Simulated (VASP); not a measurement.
Consider the following.

```
CELL_PARAMETERS angstrom
      0.00000     1.99919     1.99919
      1.99919     0.00000     1.99919
      1.99919     1.99919     0.00000
ATOMIC_POSITIONS crystal
  Ag 0.00000 0.00000 0.00000
```

Computed with LDA (Ceperley-Alder, Perdew-Zunger), VASP's LDA PAW potentials (set 64) (plane waves; VASP 6.6.1). Numerical set-up: 480 eV cut-off, 18×18×18 Γ-centred mesh, first-order Methfessel-Paxton smearing of 0.10 eV, potentials Ag.

Each row applies one change to this cell, which was relaxed at other settings and keeps the small stress of the first row; at a fixed cut-off the stress holds a Pulay part, so it need not integrate to ΔE exactly. Stress is in GPa, positive when the cell is compressed.

```csv
change,ΔE (meV/atom),σxx,σyy,σzz,"largest shear component, with its sign (GPa)",largest force (eV/Å)
none,0.0,0.59,0.59,0.59,0.00,0.000
isotropic strain of +0.5 %,0.6,-1.44,-1.44,-1.44,0.00,0.000
isotropic strain of -0.5 %,2.5,2.82,2.82,2.82,0.00,0.000
isotropic strain of +1.0 %,4.3,-3.30,-3.30,-3.30,0.00,0.000
isotropic strain of -1.0 %,8.4,5.25,5.25,5.25,0.00,0.000
isotropic strain of +1.5 %,[?],[?],[?],[?],[?],[?]
isotropic strain of -1.5 %,18.0,7.89,7.89,7.89,0.00,0.000
isotropic strain of +2.0 %,[?],[?],[?],[?],[?],[?]
isotropic strain of -2.0 %,31.5,10.78,10.78,10.78,0.00,0.000
isotropic strain of +2.5 %,30.9,-7.95,-7.95,-7.95,0.00,0.000
isotropic strain of -2.5 %,49.1,13.90,13.90,13.90,0.00,0.000
isotropic strain of +3.0 %,44.4,-9.22,-9.22,-9.22,0.00,0.000
isotropic strain of -3.0 %,71.2,17.29,17.29,17.29,0.00,0.000
```

### Question
Complete the blanks.

### Answer

- isotropic strain of +2.0 %, ΔE (meV/atom): 19.6
- isotropic strain of +2.0 %, σxx: -6.54
- isotropic strain of +2.0 %, σyy: -6.54
- isotropic strain of +2.0 %, σzz: -6.54
- isotropic strain of +2.0 %, largest shear component, with its sign (GPa): 0.00
- isotropic strain of +2.0 %, largest force (eV/Å): 0.000
- isotropic strain of +1.5 %, ΔE (meV/atom): 10.6
- isotropic strain of +1.5 %, σxx: -5.00
- isotropic strain of +1.5 %, σyy: -5.00
- isotropic strain of +1.5 %, σzz: -5.00
- isotropic strain of +1.5 %, largest shear component, with its sign (GPa): 0.00
- isotropic strain of +1.5 %, largest force (eV/Å): 0.000

Failed runs are left out, and for metals the shear rows, which the mesh's noise covers.

The compound is Ag in the fcc structure.
